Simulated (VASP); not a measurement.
Computed with PBEsol GGA, VASP's PBE PAW potentials (set 64) (plane waves; VASP 6.6.1).

A VASP calculation is set up with these files.

### KPOINTS
```
Automatic mesh
0
Gamma
6 6 6
0 0 0
```

POSCAR:
```
KI
1
    0.0000000000     3.5101212151     3.5101212151
    3.5101212151     0.0000000000     3.5101212151
    3.5101212151     3.5101212151     0.0000000000
K I
1 1
Direct
  0.0000000000   0.0000000000   0.0000000000
  0.5000000000   0.5000000000   0.5000000000
```

### INCAR
```
# general
SYSTEM   =  KI
PREC     =  Accurate
ENCUT    =  480   # plane-wave cut-off (eV)
LREAL    =  F   # projection in real space or not
LASPH    =  T   # aspherical one-centre terms

# electronic loop
EDIFF    =  1E-7
NELM     =  100   # most electronic steps
ALGO     =  Normal
LMAXMIX  =  4   # l cut-off of mixed one-centre charges

# smearing
ISMEAR   =  0
SIGMA    =  0.05   # width (eV)

# functional
GGA      =  PS   # PBEsol

# ions
IBRION   =  2
NSW      =  40   # most ionic steps
ISIF     =  3   # ions, shape and volume
EDIFFG   =  -0.01   # ionic stop
PSTRESS  =  300

# output
LWAVE    =  F
LCHARG   =  F
```

POTCAR, in this order: K_sv I (PBE.64 set). Program: vasp_std.

The resulting files:

OSZICAR:
```
...
DAV:   1    -0.385577810371E+01   -0.13065E+00   -0.32757E-01   480   0.644E+00    0.702E-01
DAV:   2    -0.384628909445E+01    0.94890E-02   -0.26528E-02   500   0.182E+00    0.440E-01
DAV:   3    -0.384280905159E+01    0.34800E-02   -0.10756E-02   672   0.966E-01    0.354E-01
DAV:   4    -0.384294469818E+01   -0.13565E-03   -0.25569E-04   480   0.218E-01    0.126E-01
DAV:   5    -0.384291604750E+01    0.28651E-04   -0.52374E-04   624   0.150E-01    0.320E-02
DAV:   6    -0.384291821187E+01   -0.21644E-05   -0.57727E-06   456   0.213E-02    0.152E-02
DAV:   7    -0.384291759819E+01    0.61368E-06   -0.13302E-06   608   0.712E-03    0.276E-03
DAV:   8    -0.384291761297E+01   -0.14777E-07   -0.49242E-08   308   0.259E-03
   6 F= 0.52176108E+01 E0= 0.52176108E+01  d E =-.516237E+01
       N       E                     dE             d eps       ncg     rms          rms(c)
DAV:   1    -0.384065567804E+01    0.22619E-02   -0.12381E-04   480   0.126E-01    0.140E-02
DAV:   2    -0.384065168617E+01    0.39919E-05   -0.94985E-06   488   0.349E-02    0.798E-03
DAV:   3    -0.384065029718E+01    0.13890E-05   -0.43537E-06   676   0.194E-02    0.650E-03
DAV:   4    -0.384065059752E+01   -0.30034E-06   -0.10336E-07   336   0.476E-03    0.185E-03
DAV:   5    -0.384065072007E+01   -0.12255E-06   -0.12787E-07   288   0.338E-03    0.744E-04
DAV:   6    -0.384065077534E+01   -0.55271E-07   -0.46396E-08   220   0.146E-03
   7 F= 0.52175469E+01 E0= 0.52175469E+01  d E =-.638627E-04
       N       E                     dE             d eps       ncg     rms          rms(c)
DAV:   1    -0.383388330096E+01    0.67674E-02   -0.11377E-03   476   0.379E-01    0.411E-02
DAV:   2    -0.383384928311E+01    0.34018E-04   -0.89704E-05   484   0.106E-01    0.251E-02
DAV:   3    -0.383383711528E+01    0.12168E-04   -0.39649E-05   660   0.588E-02    0.202E-02
DAV:   4    -0.383383840378E+01   -0.12885E-05   -0.11057E-06   472   0.148E-02    0.664E-03
DAV:   5    -0.383383879942E+01   -0.39564E-06   -0.15683E-06   628   0.852E-03    0.193E-03
DAV:   6    -0.383383892503E+01   -0.12561E-06   -0.17511E-08   264   0.126E-03    0.889E-04
DAV:   7    -0.383383899664E+01   -0.71616E-07   -0.65493E-09   216   0.653E-04
   8 F= 0.52173690E+01 E0= 0.52173690E+01  d E =-.241787E-03
       N       E                     dE             d eps       ncg     rms          rms(c)
DAV:   1    -0.383377162257E+01    0.67302E-04   -0.10010E-07   216   0.376E-03    0.403E-04
DAV:   2    -0.383377161921E+01    0.33629E-08   -0.89327E-09   212   0.144E-03
   9 F= 0.52173674E+01 E0= 0.52173674E+01  d E =-.163703E-05
       N       E                     dE             d eps       ncg     rms          rms(c)
DAV:   1    -0.383356955188E+01    0.20207E-03   -0.97312E-07   436   0.110E-02    0.127E-03
DAV:   2    -0.383356949663E+01    0.55253E-07   -0.74842E-08   212   0.333E-03
  10 F= 0.52173624E+01 E0= 0.52173624E+01  d E =-.655576E-05
       N       E                     dE             d eps       ncg     rms          rms(c)
DAV:   1    -0.383316538692E+01    0.40416E-03   -0.34519E-06   484   0.212E-02    0.241E-03
DAV:   2    -0.383316521887E+01    0.16805E-06   -0.29277E-07   384   0.626E-03    0.168E-03
DAV:   3    -0.383316517390E+01    0.44975E-07   -0.11197E-07   248   0.351E-03
  11 F= 0.52173527E+01 E0= 0.52173527E+01  d E =-.163062E-04
       N       E                     dE             d eps       ncg     rms          rms(c)
DAV:   1    -0.383235715422E+01    0.80806E-03   -0.15873E-05   444   0.461E-02    0.496E-03
DAV:   2    -0.383235657005E+01    0.58417E-06   -0.11204E-06   476   0.123E-02    0.284E-03
DAV:   3    -0.383235638869E+01    0.18136E-06   -0.56674E-07   620   0.700E-03    0.240E-03
DAV:   4    -0.383235649073E+01   -0.10204E-06   -0.20416E-08   228   0.184E-03    0.642E-04
DAV:   5    -0.383235654088E+01   -0.50149E-07   -0.20540E-08   208   0.136E-03
  12 F= 0.52173332E+01 E0= 0.52173332E+01  d E =-.357815E-04
       N       E                     dE             d eps       ncg     rms          rms(c)
DAV:   1    -0.383074081189E+01    0.16157E-02   -0.63921E-05   460   0.902E-02    0.970E-03
DAV:   2    -0.383073876919E+01    0.20427E-05   -0.49625E-06   476   0.251E-02    0.591E-03
DAV:   3    -0.383073804773E+01    0.72147E-06   -0.22152E-06   656   0.139E-02    0.480E-03
DAV:   4    -0.383073825275E+01   -0.20503E-06   -0.54551E-08   308   0.347E-03    0.140E-03
DAV:   5    -0.383073834245E+01   -0.89699E-07   -0.67527E-08   248   0.250E-03
  13 F= 0.52172953E+01 E0= 0.52172953E+01  d E =-.736483E-04
       N       E                     dE             d eps       ncg     rms          rms(c)
DAV:   1    -0.382750887552E+01    0.32294E-02   -0.25564E-04   472   0.180E-01    0.194E-02
DAV:   2    -0.382750103028E+01    0.78452E-05   -0.19901E-05   480   0.503E-02    0.118E-02
DAV:   3    -0.382749824948E+01    0.27808E-05   -0.88927E-06   656   0.279E-02    0.961E-03
DAV:   4    -0.382749872426E+01   -0.47478E-06   -0.24062E-07   432   0.696E-03    0.301E-03
DAV:   5    -0.382749891873E+01   -0.19447E-06   -0.35730E-07   548   0.437E-03    0.983E-04
DAV:   6    -0.382749898822E+01   -0.69484E-07   -0.23094E-08   240   0.771E-04
  14 F= 0.52172232E+01 E0= 0.52172232E+01  d E =-.145818E-03
       N       E                     dE             d eps       ncg     rms          rms(c)
DAV:   1    -0.382104812327E+01    0.64508E-02   -0.10286E-03   476   0.360E-01    0.391E-02
DAV:   2    -0.382101739510E+01    0.30728E-04   -0.81918E-05   480   0.102E-01    0.239E-02
DAV:   3    -0.382100633800E+01    0.11057E-04   -0.35809E-05   660   0.559E-02    0.192E-02
DAV:   4    -0.382100753022E+01   -0.11922E-05   -0.99964E-07   468   0.141E-02    0.632E-03
DAV:   5    -0.382100790426E+01   -0.37404E-06   -0.14099E-06   632   0.807E-03    0.184E-03
DAV:   6    -0.382100802225E+01   -0.11799E-06   -0.15710E-08   240   0.120E-03    0.849E-04
DAV:   7    -0.382100809118E+01   -0.68933E-07   -0.59494E-09   204   0.617E-04
  15 F= 0.52170934E+01 E0= 0.52170934E+01  d E =-.275546E-03
       N       E                     dE             d eps       ncg     rms          rms(c)
DAV:   1    -0.380813845496E+01    0.12870E-01   -0.41151E-03   476   0.721E-01    0.783E-02
DAV:   2    -0.380801683413E+01    0.12162E-03   -0.32823E-04   476   0.204E-01    0.478E-02
DAV:   3    -0.380797307088E+01    0.43763E-04   -0.14396E-04   668   0.112E-01    0.385E-02
DAV:   4    -0.380797646721E+01   -0.33963E-05   -0.40560E-06   464   0.284E-02    0.126E-02
DAV:   5    -0.380797709547E+01   -0.62826E-06   -0.55972E-06   636   0.161E-02    0.368E-03
DAV:   6    -0.380797736357E+01   -0.26810E-06   -0.65457E-08   336   0.241E-03    0.171E-03
DAV:   7    -0.380797750534E+01   -0.14177E-06   -0.23068E-08   212   0.120E-03    0.267E-04
DAV:   8    -0.380797748823E+01    0.17104E-07   -0.66386E-09   204   0.670E-04
  16 F= 0.52168925E+01 E0= 0.52168925E+01  d E =-.476498E-03
       N       E                     dE             d eps       ncg     rms          rms(c)
DAV:   1    -0.378236675461E+01    0.25611E-01   -0.16492E-02   476   0.144E+00    0.157E-01
DAV:   2    -0.378188202479E+01    0.48473E-03   -0.13149E-03   480   0.408E-01    0.956E-02
DAV:   3    -0.378170765154E+01    0.17437E-03   -0.58176E-04   660   0.226E-01    0.770E-02
DAV:   4    -0.378171853288E+01   -0.10881E-04   -0.16670E-05   464   0.577E-02    0.251E-02
DAV:   5    -0.378171929749E+01   -0.76461E-06   -0.21986E-05   628   0.321E-02    0.740E-03
DAV:   6    -0.378171996911E+01   -0.67162E-06   -0.30669E-07   448   0.489E-03    0.349E-03
DAV:   7    -0.378172026460E+01   -0.29549E-06   -0.68203E-08   328   0.196E-03    0.469E-04
DAV:   8    -0.378172023091E+01    0.33686E-07   -0.15436E-08   204   0.105E-03
  17 F= 0.52167254E+01 E0= 0.52167254E+01  d E =-.643596E-03
```

File OUTCAR:
```
------------------------ aborting loop because EDIFF is reached ----------------------------------------
  FORCE on cell =-STRESS in cart. coord.  units (eV):
  Direction    XX          YY          ZZ          XY          YZ          ZX
  --------------------------------------------------------------------------------------
  Total        8.9955209      8.9955209      8.9955209      0.0000000     -0.0000000      0.0000000
  in kB      299.9024935    299.9024935    299.9024935      0.0000000     -0.0000000      0.0000000
  external PRESSURE =      -0.0975065 kB  Pullay stress =     300.0000000 kB
  volume of cell :       48.06
      direct lattice vectors                 reciprocal lattice vectors
    -0.000000000  2.885640842  2.885640842    -0.173271737  0.173271737  0.173271737
     2.885640842  0.000000000  2.885640842     0.173271737 -0.173271737  0.173271737
     2.885640842  2.885640842 -0.000000000     0.173271737  0.173271737 -0.173271737
  FREE ENERGIE OF THE ION-ELECTRON SYSTEM (eV)
  ---------------------------------------------------
  free  energy   TOTEN  =        -3.7817202309 eV

  energy  without entropy=       -3.7817202309  energy(sigma->0) =       -3.78172023
  enthalpy is  TOTEN    =         5.2167253926 eV   P V=        8.9984456235

 reached required accuracy - stopping structural energy minimisation
```
(Selected blocks of OUTCAR.)

File CONTCAR:
```
KI
   1.00000000000000
    -0.0000000000000000    2.8856408423651865    2.8856408423651869
     2.8856408423651869    0.0000000000000000    2.8856408423651869
     2.8856408423651869    2.8856408423651865   -0.0000000000000000
  K               I
     1     1
Direct
     0.0000000000000000    1.0000000000000000    0.0000000000000000
     0.5000000000000000    0.5000000000000000    0.5000000000000000
```

Energy and stress use the plane-wave basis of the starting cell.

The compound is KI in the rock salt structure. This run relaxes it under an external pressure of 30 GPa. Real KI changes to the CsCl structure far below this pressure, so the compressed rock salt cell is hypothetical. Symmetry was kept, so distortions that lower it aren't found.
